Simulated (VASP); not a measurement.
Calculation: HSE06 screened hybrid, VASP's PBE PAW potentials (set 64) (plane waves; VASP).

VASP ran on this input.

**INCAR**
```
SYSTEM = C35Si35
PREC = Normal
ENCUT = 400
EDIFF = 1E-5
NELM = 50
ALGO = Normal
LREAL = Auto
LASPH = .TRUE.
ISMEAR = 0
SIGMA = 0.05
GGA = PE
LWAVE = .FALSE.
LCHARG = .FALSE.
NELMIN = 4
ISYM = 0
NELECT = 282.0
HFSCREEN = 0.2
AEXX = 0.25
LHFCALC = .TRUE.
PRECFOCK = Fast
ISIF = 0
```

KPOINTS:
```
kpoints
0
G
1 1 1
0 0 0
```

File POSCAR:
```
C35Si35
1
    4.6409808259    -8.0384148409     0.0000000000
    4.6409808259     8.0384148409     0.0000000000
    0.0000000000     0.0000000000    10.1276834096
Si C
35 35
Direct
  0.0003494348   0.0004740698   0.9997001615
  0.0024019093   0.0013868642   0.5017621893
  0.2233316487   0.1135733456   0.7477841791
  0.1166104146   0.2249242334   0.2518472836
  0.9988510965   0.3313652605   0.0001632983
  0.0058612484   0.3366111252   0.5013361969
  0.2211502309   0.4450579644   0.7467631253
  0.1109338205   0.5539016185   0.2514780491
  0.9991337820   0.6651127891   0.9997102803
  0.9983145747   0.6633975662   0.5005577317
  0.2211903276   0.7752000798   0.7489693430
  0.1106701242   0.8881158725   0.2516019002
  0.3332967867   0.0004481371   0.9996684665
  0.3322644711   0.0011998797   0.5016061057
  0.5553212409   0.1117656491   0.7516067052
  0.4416012403   0.2248660321   0.2518235183
  0.3327770746   0.3323233908   0.0017673363
  0.5571028384   0.4451019009   0.7467921012
  0.4410167899   0.5487074943   0.2518196246
  0.3338007637   0.6666332524   0.0004691743
  0.3316516301   0.6606763817   0.5013028310
  0.5549229228   0.7767306030   0.7515299310
  0.4429772255   0.8877313901   0.2524557273
  0.6668428370   0.0005085163   0.0011484227
  0.6651118273   0.9970059431   0.5005858913
  0.8895404864   0.1117621659   0.7516312147
  0.7779601854   0.2227113255   0.2521380363
  0.6656973843   0.3313461296   0.0001620682
  0.6639958788   0.3366592089   0.5013378244
  0.8874714075   0.4417899170   0.7475193657
  0.7762575099   0.5539321508   0.2514747478
  0.6660681597   0.6666793329   0.0004859349
  0.6624132373   0.6608026411   0.5013360006
  0.8871848950   0.7752370035   0.7489937153
  0.7780715799   0.8878149366   0.2525122886
  0.0010724561   0.9992075542   0.8103669979
  0.0020513006   0.0007047251   0.3139713377
  0.1080140716   0.2197837504   0.0597442235
  0.9985126713   0.3317977128   0.8141011603
  0.9999086417   0.3320545286   0.3124877729
  0.2107756781   0.4569651329   0.5697846743
  0.1107114465   0.5546636097   0.0614842029
  0.9988469297   0.6645560474   0.8116545576
  0.9994029648   0.6655897678   0.3124515850
  0.2213082238   0.7809196674   0.5609879242
  0.1105721948   0.8879676741   0.0611749095
  0.3312016617   0.9991822371   0.8102936976
  0.3319115349   0.0006610818   0.3138875459
  0.5543003566   0.1116353847   0.5626348386
  0.4449605829   0.2197408272   0.0596813049
  0.3335911500   0.3340618627   0.8113826646
  0.3321389285   0.3310083634   0.2947043294
  0.5795935409   0.4571083090   0.5698908147
  0.4451401372   0.5570636485   0.0599565973
  0.3339672116   0.6679173220   0.8147284682
  0.3331032636   0.6661817736   0.3124390877
  0.5553050041   0.7773959530   0.5623118880
  0.4438441029   0.8895688740   0.0622709511
  0.6664432889   0.9998188034   0.8136514490
  0.6662715539   0.9993132324   0.3133446094
  0.8905180421   0.1116187974   0.5626625280
  0.7773967447   0.2215596362   0.0632221681
  0.6664011307   0.3318001323   0.8140859071
  0.6654057404   0.3320751798   0.3124899521
  0.8860551998   0.4388606953   0.5583980799
  0.7771589307   0.5546498273   0.0614727280
  0.6671251448   0.6679727888   0.8147529082
  0.6664127982   0.6662406880   0.3124767495
  0.8929620567   0.7810510046   0.5610065927
  0.7789813304   0.8896512354   0.0623220241
```

POTCAR, in this order: Si C (PBE.64 set). Program: vasp_gam. Read from the step before: WAVECAR.

The run wrote:

File OSZICAR:
```
       N       E                     dE             d eps       ncg     rms          rms(c)
DAV:   1    -0.579159356756E+03   -0.57916E+03   -0.11264E+01   354   0.788E+00    0.154E+01
DAV:   2    -0.579221944088E+03   -0.62587E-01   -0.32363E-01   384   0.132E+00    0.109E+01
DAV:   3    -0.579197219290E+03    0.24725E-01   -0.60495E-02   411   0.567E-01    0.664E+00
DAV:   4    -0.579192388557E+03    0.48307E-02   -0.15673E-02   411   0.246E-01    0.387E+00
DAV:   5    -0.579189718453E+03    0.26701E-02   -0.19813E-03   387   0.108E-01    0.224E+00
DAV:   6    -0.579188960272E+03    0.75818E-03   -0.15825E-03   378   0.832E-02    0.127E+00
DAV:   7    -0.579188738452E+03    0.22182E-03   -0.18726E-04   387   0.334E-02    0.729E-01
DAV:   8    -0.579188652566E+03    0.85886E-04   -0.80733E-05   387   0.228E-02    0.417E-01
DAV:   9    -0.579188633514E+03    0.19052E-04   -0.38778E-05   369   0.140E-02    0.233E-01
DAV:  10    -0.579188628152E+03    0.53624E-05   -0.53600E-06   213   0.624E-03
   1 F= -.57918863E+03 E0= -.57918863E+03  d E =-.301884E-16
```

File OUTCAR:
```
------------------------ aborting loop because EDIFF is reached ----------------------------------------
  volume of cell :      755.65
      direct lattice vectors                 reciprocal lattice vectors
     4.640980826 -8.038414841  0.000000000     0.107735847 -0.062201318  0.000000000
     4.640980826  8.038414841  0.000000000     0.107735847  0.062201318  0.000000000
     0.000000000  0.000000000 10.127683410     0.000000000  0.000000000  0.098739263
  FREE ENERGIE OF THE ION-ELECTRON SYSTEM (eV)
  ---------------------------------------------------
  free  energy   TOTEN  =      -579.1886281516 eV

  energy  without entropy=     -579.1886281516  energy(sigma->0) =     -579.18862815

  exchange ACFDT corr.  =         0.00000000  see jH, gK, PRB 81, 115126
```
(Selected blocks of OUTCAR.)

The cell is charged, with a uniform compensating background. The supercell is sampled at Γ alone, which is coarse: total energies, pressure and levels can be off, energies of defects by several tenths of an eV.

The cell is a supercell with a defect, built from SiC (4h): vac_Si-vac_C, charge -2. The cell's shape comes from a PBE relaxation. The run is not spin-polarised, so no state with unpaired spins was tried.
